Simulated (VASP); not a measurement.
Level of theory: PBEsol GGA, VASP's PBE PAW potentials (set 64) (plane waves; VASP).

Input for VASP

**INCAR**
```
SYSTEM = BaGaSiH
PREC = Accurate
ENCUT = 400
EDIFF = 1E-7
NELM = 100
ALGO = Normal
LREAL = .FALSE.
LASPH = .TRUE.
ISMEAR = -5
GGA = PS
LMAXMIX = 4
LWAVE = .FALSE.
LCHARG = .TRUE.
LORBIT = 11
NEDOS = 601
ISIF = 2
LEFG = .TRUE.
```

File KPOINTS:
```
Regular mesh
0
Gamma
 7 7 5
```

### POSCAR
```
BaGaSiH
1
    4.2590719499     0.0000000000    -0.0000000000
   -2.1295359750     3.6884649431    -0.0000000000
    0.0000000000    -0.0000000000     5.0904512347
Ba Ga Si H
1 1 1 1
Direct
  0.0000000000   0.0000000000   0.9987429657
  0.6666670000   0.3333330000   0.5372919897
  0.3333330000   0.6666670000   0.4588474460
  0.6666670000   0.3333330000   0.8788175985
```

POTCAR, in this order: Ba_sv Ga_d Si H (PBE.64 set). Program: vasp_std.

The run wrote:

OSZICAR:
```
       N       E                     dE             d eps       ncg     rms          rms(c)
DAV:   1     0.169495592588E+03    0.16950E+03   -0.11479E+04  1152   0.157E+03
DAV:   2    -0.294934984581E+01   -0.17244E+03   -0.16795E+03  1318   0.334E+02
DAV:   3    -0.164543314513E+02   -0.13505E+02   -0.13361E+02  1386   0.945E+01
DAV:   4    -0.168846861829E+02   -0.43035E+00   -0.42938E+00  1758   0.158E+01
DAV:   5    -0.168918347261E+02   -0.71485E-02   -0.71457E-02  1512   0.180E+00    0.624E+00
DAV:   6    -0.164482691236E+02    0.44357E+00   -0.73370E-01  1564   0.144E+01    0.350E+00
DAV:   7    -0.163529887488E+02    0.95280E-01   -0.61435E-01  1346   0.485E+00    0.795E-01
DAV:   8    -0.163536025062E+02   -0.61376E-03   -0.64864E-02  1314   0.229E+00    0.362E-01
DAV:   9    -0.163533907885E+02    0.21172E-03   -0.45335E-03  1554   0.467E-01    0.923E-02
DAV:  10    -0.163534431468E+02   -0.52358E-04   -0.25871E-04  1532   0.116E-01    0.384E-02
DAV:  11    -0.163534517546E+02   -0.86078E-05   -0.16961E-05  1664   0.312E-02    0.890E-03
DAV:  12    -0.163534521409E+02   -0.38625E-06   -0.35571E-06  1356   0.117E-02    0.257E-03
DAV:  13    -0.163534521190E+02    0.21810E-07   -0.37152E-07  1232   0.563E-03
   1 F= -.16353452E+02 E0= -.16353452E+02  d E =0.000000E+00
```

**OUTCAR**
```
------------------------ aborting loop because EDIFF is reached ----------------------------------------
  FORCE on cell =-STRESS in cart. coord.  units (eV):
  Direction    XX          YY          ZZ          XY          YZ          ZX
  --------------------------------------------------------------------------------------
  Total       -0.0240190     -0.0240190      0.0612654      0.0000000      0.0000000      0.0000000
  in kB       -0.4812259     -0.4812260      1.2274649      0.0000000      0.0000000      0.0000000
  external PRESSURE =       0.0883376 kB  Pullay stress =       0.0000000 kB
  volume of cell :       79.97
      direct lattice vectors                 reciprocal lattice vectors
     4.259071950  0.000000000  0.000000000     0.234792934  0.135557748  0.000000000
    -2.129535975  3.688464943  0.000000000     0.000000000  0.271115495  0.000000000
     0.000000000  0.000000000  5.090451235     0.000000000  0.000000000  0.196446239
 POSITION                                       TOTAL-FORCE (eV/Angst)
 -----------------------------------------------------------------------------------
      0.00000      0.00000      5.08405         0.000000      0.000000      0.013265
      2.12954      1.22949      2.73506        -0.000000     -0.000000     -0.000812
     -0.00000      2.45898      2.33574         0.000000      0.000000     -0.017620
      2.12954      1.22949      4.47358         0.000000      0.000000      0.005167
 -----------------------------------------------------------------------------------
    total drift:                               -0.000975      0.000560     -0.000591
  FREE ENERGIE OF THE ION-ELECTRON SYSTEM (eV)
  ---------------------------------------------------
  free  energy   TOTEN  =       -16.3534521190 eV

  energy  without entropy=      -16.3534521190  energy(sigma->0) =      -16.35345212

 total charge

# of ion       s       p       d       tot
------------------------------------------
    1        2.009   5.580   0.395   7.985
    2        0.888   0.847   9.978  11.712
    3        0.761   0.888   0.000   1.649
    4        0.536   0.009   0.000   0.544
--------------------------------------------------
tot          4.193   7.324  10.373  21.890

 Electric field gradients after diagonalization (V/A^2)
 (convention: |V_zz| > |V_xx| > |V_yy|)
----------------------------------------------------------------------
 ion       V_xx      V_yy      V_zz     asymmetry (V_yy - V_xx)/ V_zz
----------------------------------------------------------------------
   1     -27.773   -27.771    55.543       0.000
   2     -16.881   -16.880    33.761       0.000
   3      15.712    15.712   -31.424       0.000
   4      -1.756    -1.754     3.509       0.001
```
(Selected blocks of OUTCAR.)

The structure comes from a computed database's BaGaSiH entry (P3m1); how it stands against other phases isn't given here. It was relaxed first.
